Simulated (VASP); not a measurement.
# TiAg (an interface model) in VASP: single point with r2SCAN+rVV10

Aim: the single point of TiAg (an interface model) with r2SCAN+rVV10.

All numbers are computed with VASP 6.6.1; they aren't measurements. Logs are shortened: lines on timing, memory, paths and dates and some standing lists are left out, and cuts for length are marked.

### Step 1. The crystal as given

The cell holds a interface, 8 atoms: a = 2.924 Å, b = 2.924 Å, c = 28.382 Å, α = 90.00°, β = 90.00°, γ = 120.00°.

The cell was built by a generator and needn't be a form met in nature.

### Step 2. Single point, r2SCAN+rVV10

Input file POSCAR:

```
TiAg
1.0
    2.9239437779      0.0000000000      0.0000000000
   -1.4619718890      2.5322095909      0.0000000000
    0.0000000000      0.0000000000     28.3821819660
Ti Ag
4 4
Direct
    0.3333333333      0.6666666667      0.2114002372
    0.6666666667      0.3333333333      0.2865529954
    0.3333333333      0.6666666667      0.3725916339
    0.6666666667      0.3333333333      0.4502717213
    0.0000000000      1.0000000000      0.5323422006
    0.6666666667      0.3333333333      0.6152410773
    0.3333333333      0.6666666667      0.6961573520
    0.0000000000      1.0000000000      0.7772929135
```

Input file INCAR.step1:

```
SYSTEM = TiAg
PREC = Accurate
ENCUT = 520
ISMEAR = 1
SIGMA = 0.1
LREAL = .False.
LASPH = .True.
NELM = 100
LDIPOL = .True.
IDIPOL = 3
DIPOL = 0.5 0.5 0.493
NBANDS = 56
GGA = PE
ALGO = Normal
EDIFF = 1E-4
LWAVE = .True.
LCHARG = .False.
```

Input file INCAR.step2:

```
SYSTEM = TiAg
PREC = Accurate
ENCUT = 520
EDIFF = 1E-6
ISMEAR = 1
SIGMA = 0.1
LREAL = .False.
LASPH = .True.
NELM = 100
ALGO = Normal
ISIF = 2
LWAVE = .False.
LCHARG = .False.
LDIPOL = .True.
IDIPOL = 3
DIPOL = 0.5 0.5 0.493
METAGGA = R2SCAN
LMIXTAU = .True.
LUSE_VDW = .True.
IVDW_NL = 2
BPARAM = 11.95
CPARAM = 0.0093
NBANDS = 56
ISTART = 1
```

Input file KPOINTS:

```
regular mesh
0
Gamma
  10 10 1
  0 0 0
```

Potentials or basis: VASP PAW PBE potentials, release 64 (Ti_sv, Ag).

Launch:

```
$ cat potpaw_PBE.64/Ti_sv/POTCAR potpaw_PBE.64/Ag/POTCAR > POTCAR
$ cp INCAR.step1 INCAR
$ mpirun -np 1 vasp_std > vasp.out
$ cp INCAR.step2 INCAR
$ mpirun -np 1 vasp_std > vasp.out
```

OUTCAR:

```text
SYSTEM = TiAg
   PREC = Accurate
   ENCUT = 520
   EDIFF = 1E-6
   ISMEAR = 1
   LREAL = .False.
   LASPH = .True.
   NELM = 100
   ISIF = 2
   METAGGA = R2SCAN
   IVDW_NL = 2
   BPARAM = 11.95
   ISTART = 1

 ion  position               nearest neighbor table
   1  0.333  0.667  0.211-   2 2.72   2 2.72   2 2.72
   2  0.667  0.333  0.287-   1 2.72   1 2.72   1 2.72
   3  0.333  0.667  0.373-   4 2.78   4 2.78   4 2.78
   4  0.667  0.333  0.450-   3 2.78   3 2.78   3 2.78   5 2.88   5 2.88   5 2.88
   5  0.000  0.000  0.532-   4 2.88   4 2.88   4 2.88   6 2.90   6 2.90   6 2.90
   6  0.667  0.333  0.615-   7 2.85   7 2.85   7 2.85   5 2.90   5 2.90   5 2.90
   7  0.333  0.667  0.696-   6 2.85   6 2.85   6 2.85   8 2.86   8 2.86   8 2.86
   8  0.000  0.000  0.777-   7 2.86   7 2.86   7 2.86

  LATTYP: Found a hexagonal cell.
 ALAT       =     2.9239437779
 C/A-ratio  =     9.7068152201

  Lattice vectors:

 A1 = (   2.9239437779,   0.0000000000,   0.0000000000)
 A2 = (  -1.4619718890,   2.5322095909,   0.0000000000)
 A3 = (   0.0000000000,   0.0000000000,  28.3821819660)

Analysis of symmetry for initial positions (statically):
=====================================================================
 Subroutine PRICEL returns:
 Original cell was already a primitive cell.

 Routine SETGRP: Setting up the symmetry group for a
 hexagonal supercell.

 Subroutine GETGRP returns: Found  6 space group operations
 (whereof  6 operations were pure point group operations)
 out of a pool of 24 trial point group operations.

The static configuration has the point symmetry C_3v.

Analysis of symmetry for dynamics (positions and initial velocities):
=====================================================================
 Subroutine PRICEL returns:
 Original cell was already a primitive cell.

 Routine SETGRP: Setting up the symmetry group for a
 hexagonal supercell.

 Subroutine GETGRP returns: Found  6 space group operations
 (whereof  6 operations were pure point group operations)
 out of a pool of 24 trial point group operations.

The dynamic configuration has the point symmetry C_3v.

 Subroutine INISYM returns: Found  6 space group operations
 (whereof  6 operations are pure point group operations),
 and found     1 'primitive' translations

----------------------------------------------------------------------------------------

                                     Primitive cell

  volume of cell :     210.1428

  direct lattice vectors                    reciprocal lattice vectors
     2.923943778  0.000000000  0.000000000     0.342003840  0.197456009  0.000000000
    -1.461971889  2.532209591  0.000000000     0.000000000  0.394912018  0.000000000
     0.000000000  0.000000000 28.382181966     0.000000000  0.000000000  0.035233373

  length of vectors
     2.923943778  2.923943778 28.382181966     0.394912018  0.394912018  0.035233373

  position of ions in fractional coordinates (direct lattice)
     0.333333333  0.666666667  0.211400237
     0.666666667  0.333333333  0.286552995
     0.333333333  0.666666667  0.372591634
     0.666666667  0.333333333  0.450271721
     0.000000000  0.000000000  0.532342201
     0.666666667  0.333333333  0.615241077
     0.333333333  0.666666667  0.696157352
     0.000000000  0.000000000  0.777292913

  ion indices of the primitive-cell ions
   primitive index   ion index
                 1           1
                 2           2
                 3           3
                 4           4
                 5           5
                 6           6
                 7           7
                 8           8

----------------------------------------------------------------------------------------

 KPOINTS: regular mesh

Automatic generation of k-mesh.
 Grid dimensions read from file:
 generate k-points for:   10   10    1

 Generating k-lattice:

  Cartesian coordinates                     Fractional coordinates (reciprocal lattice)
     0.034200384  0.019745601  0.000000000     0.100000000  0.000000000  0.000000000
     0.000000000  0.039491202  0.000000000     0.000000000  0.100000000  0.000000000
     0.000000000  0.000000000  0.035233373     0.000000000  0.000000000  1.000000000

  Length of vectors
     0.039491202  0.039491202  0.035233373

  Shift w.r.t. Gamma in fractional coordinates (k-lattice)
     0.000000000  0.000000000  0.000000000

 Subroutine IBZKPT returns following result:
 ===========================================

 Found     14 irreducible k-points:

 Following reciprocal coordinates:
            Coordinates               Weight
  0.000000  0.000000  0.000000      1.000000
  0.100000  0.000000  0.000000      6.000000
  0.200000  0.000000  0.000000      6.000000
  0.300000  0.000000  0.000000      6.000000
  0.400000  0.000000  0.000000      6.000000
  0.500000  0.000000  0.000000      3.000000
  0.100000  0.100000  0.000000      6.000000
  0.200000  0.100000  0.000000     12.000000
  0.300000  0.100000  0.000000     12.000000
  0.400000  0.100000  0.000000     12.000000
  0.200000  0.200000  0.000000      6.000000
  0.300000  0.200000  0.000000     12.000000
  0.400000  0.200000  0.000000      6.000000
  0.300000  0.300000  0.000000      6.000000
   k-points           NKPTS =     14   k-points in BZ     NKDIM =     14   number of bands    NBANDS=     56
   number of dos      NEDOS =    301   number of ions     NIONS =      8
   total plane-waves  NPLWV = 124416
   dimension x,y,z NGX =    24 NGY =   24 NGZ =  216
   dimension x,y,z NGXF=    48 NGYF=   48 NGZF=  432
   ions per type =               4   4
   NGX,Y,Z   is equivalent  to a cutoff of  13.65, 13.65, 12.65 a.u.
   NGXF,Y,Z  is equivalent  to a cutoff of  27.29, 27.29, 25.30 a.u.
 SYSTEM =  TiAg
   PREC   = accura    normal or accurate (medium, high low for compatibility)
   ISTART =      1    job   : 0-new  1-cont  2-samecut
   ICHARG =      0    charge: 1-file 2-atom 10-const
   ISPIN  =      1    spin polarized calculation?
   LNONCOLLINEAR =      F non collinear calculations
   LSORBIT =      F    spin-orbit coupling
   LASPH  =      T    aspherical Exc in radial PAW
   ENCUT  =  520.0 eV  38.22 Ry    6.18 a.u.   5.44  5.44 52.77*2*pi/ulx,y,z
   NELM   =    100;   NELMIN=  2; NELMDL=  0     # of ELM steps
   EDIFF  = 0.1E-05   stopping-criterion for ELM
   LREAL  =      F    real-space projection
   EDIFFG = 0.1E-04   stopping-criterion for IOM
   NSW    =      0    number of steps for IOM
   IBRION =     -1    ionic relax: 0-MD 1-quasi-New 2-CG
   NFREE  =      0    steps in history (QN), initial steepest desc. (CG)
   ISIF   =      2    stress and relaxation
   ISYM   =      2    0-nonsym 1-usesym 2-fastsym
   POTIM  = 0.5000    time-step for ionic-motion
   TEBEG  =    0.0;   TEEND  =   0.0 temperature during run
   PSTRESS=    0.0 pullay stress
   NELECT =      92.0000    total number of electrons
   NUPDOWN=      -1.0000    fix difference up-down
   EMIN   =  10.00;   EMAX   =-10.00  energy-range for DOS
   EFERMI =   0.00;   METHOD = LEGACY
   ISMEAR =     1;   SIGMA  =   0.10  broadening in eV -4-tet -1-fermi 0-gaus
   EFERMI_NEDOS =   21; number of points for ismear=-14 and -15
   IALGO  =     38    algorithm
   IMIX   =      4    mixing-type and parameters
     AMIX     =   0.40;   BMIX     =  1.00
     AMIX_MAG =   1.60;   BMIX_MAG =  1.00
  volume/ion in A,a.u.               =      26.27       177.26
  Fermi-wavevector in a.u.,A,eV,Ry     =   1.243081  2.349082 21.024394  1.545249
  Thomas-Fermi vector in A             =   2.377407
   LORBIT       =      0    0 simple, 1 ext, 2 COOP (PROOUT), +10 PAW based schemes
   METAGGA = R2SCAN    functional components
   LHFCALC =     F    Hartree Fock is set to
   AEXX    =    0.0000 exact exchange contribution
   IVDW_NL    =     2    kernel type
   BPARAM     =11.9500
   IVDW    =     0    specifies the selected vdW correction
   LEPSILON=     F    determine dielectric tensor
   LRPA    =     F    only Hartree local field effects (RPA)
 non-spin polarized calculation
 Methfessel and Paxton  Order N= 1 SIGMA  =   0.10
  energy-cutoff  :      520.00
  volume of cell :      210.14
 maximum number of plane-waves:      5751
 NGX is ok and might be reduce to    24
   NGX = 11   NGY = 11   NGZ =105

 dipolmoment           0.000000      0.000000      0.000183 electrons x Angstroem

 number of electron      92.0000004 magnetization

 dipolmoment           0.000000      0.000000     -0.001676 electrons x Angstroem

 Free energy of the ion-electron system (eV)
  ---------------------------------------------------
  ext. energy  EPLUGINS =         0.00000000
  ---------------------------------------------------
  free energy    TOTEN  =      -133.06026522 eV

  energy without entropy =     -133.05958857  energy(sigma->0) =     -133.06003967

 E-fermi :   3.9770     XC(G=0):  -8.9251

 val. band max:        3.9434961452   @ k =   0.4000   0.1000   0.0000
 cond. band min:       3.9844316897   @ k =   0.2000   0.0000   0.0000
 fundamental gap:      0.0409355445
 Fermi energy:         3.9769813503

 k-point     1 :       0.0000    0.0000    0.0000
  band No.  band energies     occupation
      1     -55.2893      2.00000
      2     -55.2459      2.00000
      3     -55.1232      2.00000
      4     -55.0223      2.00000
      5     -30.7865      2.00000
      6     -30.6912      2.00000
[... 48 lines left out ...]
     55       5.1296     -0.00000
     56       5.1297     -0.00000

 k-point     2 :       0.1000    0.0000    0.0000
  band No.  band energies     occupation
      1     -55.2803      2.00000
      2     -55.2365      2.00000
      3     -55.1168      2.00000
      4     -55.0169      2.00000
      5     -30.7680      2.00000
      6     -30.6822      2.00000
[... 48 lines left out ...]
     55       5.0914     -0.00000
     56       5.2228     -0.00000
[... 647 lines left out ...]
     55       6.9794      0.00000
     56       7.0184      0.00000

 k-point    14 :       0.3000    0.3000    0.0000
  band No.  band energies     occupation
      1     -55.1821      2.00000
      2     -55.1333      2.00000
      3     -55.0493      2.00000
      4     -54.9625      2.00000
      5     -30.6384      2.00000
      6     -30.6193      2.00000
[... 48 lines left out ...]
     55       7.1182      0.00000
     56       7.1445      0.00000

------------------------ aborting loop because EDIFF is reached ----------------------------------------

 vacuum level on the upper side and lower side of the slab       (xc-potential included)        -0.027        -0.009

  FORCE on cell =-STRESS in cart. coord.  units (eV):
  Direction    XX          YY          ZZ          XY          YZ          ZX
  --------------------------------------------------------------------------------------
  -------------------------------------------------------------------------------------
  Total       -0.5607336     -0.5607336      0.4351527      0.0000000      0.0000000      0.0000000
  in kB       -4.2751636     -4.2751636      3.3177052      0.0000000      0.0000000      0.0000000
  external PRESSURE =      -1.7442073 kB  Pullay stress =       0.0000000 kB

 VOLUME and BASIS-vectors are now :
 -----------------------------------------------------------------------------
  energy-cutoff  :      520.00
  volume of cell :      210.14
      direct lattice vectors                 reciprocal lattice vectors
     2.923943778  0.000000000  0.000000000     0.342003840  0.197456009  0.000000000
    -1.461971889  2.532209591  0.000000000     0.000000000  0.394912018  0.000000000
     0.000000000  0.000000000 28.382181966     0.000000000  0.000000000  0.035233373

 POSITION                                       TOTAL-FORCE (eV/Angst)
 -----------------------------------------------------------------------------------
     -0.00000      1.68814      6.00000         0.000000      0.000000     -0.085248
      1.46197      0.84407      8.13300        -0.000000      0.000000      0.079431
     -0.00000      1.68814     10.57496         0.000000     -0.000000     -0.039276
      1.46197      0.84407     12.77969         0.000000      0.000000      0.028711
      0.00000      0.00000     15.10903         0.000000     -0.000000     -0.012149
      1.46197      0.84407     17.46188        -0.000000      0.000000     -0.017261
     -0.00000      1.68814     19.75846         0.000000     -0.000000      0.018824
      0.00000      0.00000     22.06127        -0.000000      0.000000      0.026968
 -----------------------------------------------------------------------------------
    total drift:                               -0.000002      0.000002      0.003739

  FREE ENERGIE OF THE ION-ELECTRON SYSTEM (eV)
  ---------------------------------------------------
  free  energy   TOTEN  =      -133.0602652168 eV

  energy  without entropy=     -133.0595885674  energy(sigma->0) =     -133.06003967

 vacuum level on the upper side and lower side of the slab         8.481         8.493
```

It took 44 min on 1 thread of Intel Xeon Platinum 8375C at 2.90GHz (Ice Lake), shared host; peak memory 0.9 GiB.

What came out:

```yaml
Free_energy: -133.0603 eV
Largest_force: 0.085 eV/Å
Band_gap_on_the_k_mesh: none (metal or under the smearing width)
```

Forces on the atoms (eV/Å):
```
Ti   0.000  0.000 -0.085
Ti   0.000  0.000  0.079
Ti   0.000  0.000 -0.039
Ti   0.000  0.000  0.029
Ag   0.000  0.000 -0.012
Ag   0.000  0.000 -0.017
Ag   0.000  0.000  0.019
Ag   0.000  0.000  0.027
```

Caveat: the PAW data sets were made with another functional, which shifts forces and pressure a little.
